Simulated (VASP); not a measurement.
All values below come from PBEsol GGA, VASP's PBE PAW potentials (set 64) (plane waves; VASP 6.6.1).

A VASP calculation is set up with these files.

POSCAR:
```
PbF2
1.0
  0.0000000000   2.7336656999   2.7336656999
  2.7336656999   0.0000000000   2.7336656999
  2.7336656999   2.7336656999   0.0000000000
Pb F
1 2
direct
  0.0000000000   0.0000000000   0.0000000000
  0.2500000000   0.2500000000   0.2500000000
  0.7500000000   0.7500000000   0.7500000000
```

### INCAR
```
SYSTEM = PbF2
PREC = Accurate; ENCUT = 620; LREAL = .FALSE.
LASPH = .TRUE.
EDIFF = 1E-6; NELM = 100; ALGO = Normal
LMAXMIX = 4
ISMEAR = 0; SIGMA = 0.05
GGA = PS
IBRION = 2; NSW = 40; ISIF = 3
EDIFFG = -0.02; PSTRESS = 450
LWAVE = .FALSE.; LCHARG = .FALSE.
```

File KPOINTS:
```
Automatic
0
G
7 7 7
0 0 0
```

POTCAR, in this order: Pb_d F (PBE.64 set). Program: vasp_std.

Output of the run:

**OUTCAR**
```
 ion  position               nearest neighbor table
   1  0.000  0.000  0.000-   3 2.37   3 2.37   3 2.37   2 2.37   3 2.37   2 2.37   2 2.37   2 2.37
  LATTYP: Found a face centered cubic cell.
 ALAT       =     5.4673313998
 Subroutine PRICEL returns:
 Original cell was already a primitive cell.
 Subroutine GETGRP returns: Found 48 space group operations
The static configuration has the point symmetry O_h .
The dynamic configuration has the point symmetry O_h .
 Subroutine INISYM returns: Found 48 space group operations
 Subroutine IBZKPT returns following result:
 Found     20 irreducible k-points:

 Following reciprocal coordinates:
            Coordinates               Weight
  0.000000  0.000000  0.000000      1.000000
  0.142857  0.000000  0.000000      8.000000
  0.285714  0.000000  0.000000      8.000000
  0.428571  0.000000  0.000000      8.000000
  0.142857  0.142857  0.000000      6.000000
  0.285714  0.142857  0.000000     24.000000
  0.428571  0.142857  0.000000     24.000000
 -0.428571  0.142857  0.000000     24.000000
 -0.285714  0.142857  0.000000     24.000000
 -0.142857  0.142857  0.000000     12.000000
  0.285714  0.285714  0.000000      6.000000
  0.428571  0.285714  0.000000     24.000000
 -0.428571  0.285714  0.000000     24.000000
 -0.285714  0.285714  0.000000     12.000000
  0.428571  0.428571  0.000000      6.000000
 -0.428571  0.428571  0.000000     12.000000
  0.428571  0.285714  0.142857     24.000000
 -0.428571  0.285714  0.142857     48.000000
 -0.428571  0.428571  0.142857     24.000000
 -0.285714  0.428571  0.142857     24.000000
   k-points           NKPTS =     20   k-points in BZ     NKDIM =     20   number of bands    NBANDS=     18
   number of dos      NEDOS =    301   number of ions     NIONS =      3
   total plane-waves  NPLWV =  32768
   dimension x,y,z NGX =    32 NGY =   32 NGZ =   32
   dimension x,y,z NGXF=    64 NGYF=   64 NGZF=   64
   ions per type =               1   2
   PREC   = accura    normal or accurate (medium, high low for compatibility)
   ISTART =      0    job   : 0-new  1-cont  2-samecut
   ICHARG =      2    charge: 1-file 2-atom 10-const
   ISPIN  =      1    spin polarized calculation?
   LNONCOLLINEAR =      F non collinear calculations
   LSORBIT =      F    spin-orbit coupling
   INIWAV =      1    electr: 0-lowe 1-rand  2-diag
   ENCUT  =  620.0 eV  45.57 Ry    6.75 a.u.   7.85  7.85  7.85*2*pi/ulx,y,z
   NELM   =    100;   NELMIN=  2; NELMDL= -5     # of ELM steps
   EDIFF  = 0.1E-05   stopping-criterion for ELM
   LREAL  =      F    real-space projection
   NLSPLINE    = F    spline interpolate recip. space projectors
   LMAXMIX     =    4 max onsite mixed and CHGCAR
   VOSKOWN=      0    Vosko Wilk Nusair interpolation
   EDIFFG = -.2E-01   stopping-criterion for IOM
   NSW    =     40    number of steps for IOM
   NBLOCK =      1;   KBLOCK =     40    inner block; outer block
   IBRION =      2    ionic relax: 0-MD 1-quasi-New 2-CG
   NFREE  =      1    steps in history (QN), initial steepest desc. (CG)
   ISIF   =      3    stress and relaxation
   ISYM   =      2    0-nonsym 1-usesym 2-fastsym
   TEIN   =    0.0    initial temperature
   TEBEG  =    0.0;   TEEND  =   0.0 temperature during run
   SMASS  =  -3.00    Nose mass-parameter (am)
   PSTRESS=  450.0 pullay stress
   NELECT =      28.0000    total number of electrons
   EFERMI =   0.00;   METHOD = LEGACY
   ISMEAR =     0;   SIGMA  =   0.05  broadening in eV -4-tet -1-fermi 0-gaus
   IALGO  =     38    algorithm
   LDIAG  =      T    sub-space diagonalisation (order eigenvalues)
   IMIX   =      4    mixing-type and parameters
     AMIX     =   0.40;   BMIX     =  1.00
     AMIX_MAG =   1.60;   BMIX_MAG =  1.00
     AMIN     =   0.10
...
```

### OSZICAR
```
       N       E                     dE             d eps       ncg     rms          rms(c)
DAV:   1     0.326380646882E+03    0.32638E+03   -0.17128E+04   728   0.216E+03
DAV:   2     0.163158769264E+02   -0.31006E+03   -0.29881E+03   762   0.508E+02
DAV:   3    -0.145484806654E+02   -0.30864E+02   -0.30557E+02   842   0.170E+02
DAV:   4    -0.154497251350E+02   -0.90124E+00   -0.89943E+00   816   0.293E+01
DAV:   5    -0.154759041217E+02   -0.26179E-01   -0.26178E-01   820   0.519E+00    0.689E+00
DAV:   6    -0.141472223931E+02    0.13287E+01   -0.65451E+00  1008   0.260E+01    0.208E+00
DAV:   7    -0.141473853554E+02   -0.16296E-03   -0.24608E-01   742   0.420E+00    0.128E+00
DAV:   8    -0.141465328093E+02    0.85255E-03   -0.59814E-02   768   0.373E+00    0.429E-01
DAV:   9    -0.141441959978E+02    0.23368E-02   -0.92321E-03   928   0.119E+00    0.116E-01
DAV:  10    -0.141449342111E+02   -0.73821E-03   -0.21489E-03   728   0.534E-01    0.486E-02
DAV:  11    -0.141449549845E+02   -0.20773E-04   -0.18334E-04   748   0.209E-01    0.119E-02
DAV:  12    -0.141449582351E+02   -0.32506E-05   -0.39575E-05   776   0.844E-02    0.542E-03
DAV:  13    -0.141449583098E+02   -0.74627E-07   -0.38700E-06   618   0.308E-02
   1 F= -.26695502E+01 E0= -.26695502E+01  d E =-.266955E+01
       N       E                     dE             d eps       ncg     rms          rms(c)
DAV:   1    -0.229638320824E+02   -0.88189E+01   -0.27773E+02   906   0.237E+02    0.239E+01
DAV:   2    -0.126203944648E+02    0.10343E+02   -0.34570E+01   938   0.829E+01    0.604E+00
DAV:   3    -0.117448859013E+02    0.87551E+00   -0.30021E+00   876   0.434E+01    0.168E+00
DAV:   4    -0.117031866019E+02    0.41699E-01   -0.41102E-01  1020   0.123E+01    0.657E-01
DAV:   5    -0.117118212182E+02   -0.86346E-02   -0.58996E-02   724   0.299E+00    0.376E-01
DAV:   6    -0.117085395914E+02    0.32816E-02   -0.11385E-02   994   0.175E+00    0.699E-02
DAV:   7    -0.117085629239E+02   -0.23332E-04   -0.20605E-03   854   0.766E-01    0.438E-02
DAV:   8    -0.117085210110E+02    0.41913E-04   -0.29569E-04  1042   0.314E-01    0.892E-03
DAV:   9    -0.117085211825E+02   -0.17154E-06   -0.11662E-05   744   0.439E-02    0.421E-03
DAV:  10    -0.117085205869E+02    0.59564E-06   -0.22552E-06   574   0.256E-02
   2 F= -.22493545E+01 E0= -.22493545E+01  d E =0.420196E+00
       N       E                     dE             d eps       ncg     rms          rms(c)
DAV:   1    -0.182429798296E+02   -0.65345E+01   -0.14312E+02   908   0.226E+02    0.151E+01
DAV:   2    -0.140336062801E+02    0.42094E+01   -0.14639E+01   756   0.479E+01    0.371E+00
DAV:   3    -0.136116272399E+02    0.42198E+00   -0.11834E+00   860   0.221E+01    0.966E-01
DAV:   4    -0.135744098408E+02    0.37217E-01   -0.19630E-01   836   0.869E+00    0.399E-01
DAV:   5    -0.135754428725E+02   -0.10330E-02   -0.26650E-02   942   0.226E+00    0.202E-01
DAV:   6    -0.135741504815E+02    0.12924E-02   -0.51643E-03   922   0.130E+00    0.594E-02
DAV:   7    -0.135740933957E+02    0.57086E-04   -0.55322E-04   760   0.322E-01    0.177E-02
DAV:   8    -0.135740994506E+02   -0.60549E-05   -0.47945E-05   838   0.849E-02    0.524E-03
DAV:   9    -0.135740998119E+02   -0.36132E-06   -0.38025E-06   762   0.295E-02
   3 F= -.27992521E+01 E0= -.27992521E+01  d E =-.129702E+00
       N       E                     dE             d eps       ncg     rms          rms(c)
DAV:   1    -0.135514358819E+02    0.22664E-01   -0.42176E-02   904   0.336E+00    0.276E-01
DAV:   2    -0.135500464694E+02    0.13894E-02   -0.49217E-03   760   0.848E-01    0.655E-02
DAV:   3    -0.135499200330E+02    0.12644E-03   -0.35638E-04   862   0.406E-01    0.197E-02
DAV:   4    -0.135499098702E+02    0.10163E-04   -0.67620E-05   832   0.158E-01    0.739E-03
DAV:   5    -0.135499118678E+02   -0.19976E-05   -0.88659E-06   776   0.431E-02    0.365E-03
DAV:   6    -0.135499117320E+02    0.13585E-06   -0.10715E-06   366   0.217E-02
   4 F= -.27994776E+01 E0= -.27994776E+01  d E =-.129927E+00
```

File OUTCAR:
```
------------------------ aborting loop because EDIFF is reached ----------------------------------------
  FORCE on cell =-STRESS in cart. coord.  units (eV):
  Direction    XX          YY          ZZ          XY          YZ          ZX
  --------------------------------------------------------------------------------------
  Total       10.7260083     10.7260083     10.7260083      0.0000000      0.0000000      0.0000000
  in kB      448.9775624    448.9775624    448.9775624      0.0000000      0.0000000      0.0000000
  external PRESSURE =      -1.0224376 kB  Pullay stress =     450.0000000 kB
  volume of cell :       38.28
      direct lattice vectors                 reciprocal lattice vectors
     0.000000000  2.674841334  2.674841334    -0.186926975  0.186926975  0.186926975
     2.674841334 -0.000000000  2.674841334     0.186926975 -0.186926975  0.186926975
     2.674841334  2.674841334 -0.000000000     0.186926975  0.186926975 -0.186926975
 POSITION                                       TOTAL-FORCE (eV/Angst)
 -----------------------------------------------------------------------------------
      2.67484      2.67484     -0.00000        -0.000000      0.000000      0.000000
      1.33742      1.33742      1.33742        -0.000000     -0.000000      0.000000
      4.01226      4.01226      4.01226         0.000000      0.000000     -0.000000
 -----------------------------------------------------------------------------------
    total drift:                                0.000000     -0.000000      0.000000
  FREE ENERGIE OF THE ION-ELECTRON SYSTEM (eV)
  ---------------------------------------------------
  free  energy   TOTEN  =       -13.5499117320 eV

  energy  without entropy=      -13.5499117320  energy(sigma->0) =      -13.54991173
  enthalpy is  TOTEN    =        -2.7994775620 eV   P V=       10.7504341700

 reached required accuracy - stopping structural energy minimisation
```
(Selected blocks of OUTCAR.)

CONTCAR:
```
PbF2
   1.00000000000000
     0.0000000000000000    2.6748413341237876    2.6748413341237876
     2.6748413341237876   -0.0000000000000000    2.6748413341237876
     2.6748413341237876    2.6748413341237876   -0.0000000000000000
  Pb              F
     1     2
Direct
     0.0000000000000000    0.0000000000000000    1.0000000000000000
     0.2500000000000000    0.2500000000000000    0.2500000000000000
     0.7500000000000000    0.7500000000000000    0.7500000000000000
```

Energy and stress use the plane-wave basis of the starting cell.

The compound is PbF2 in the fluorite structure, the β form. This run relaxes it under an external pressure of 45 GPa. The cell is hypothetical there: real PbF2 leaves the fluorite structure for denser ones, first the cotunnite type, at far lower pressure. Symmetry was kept, so distortions that lower it aren't found.
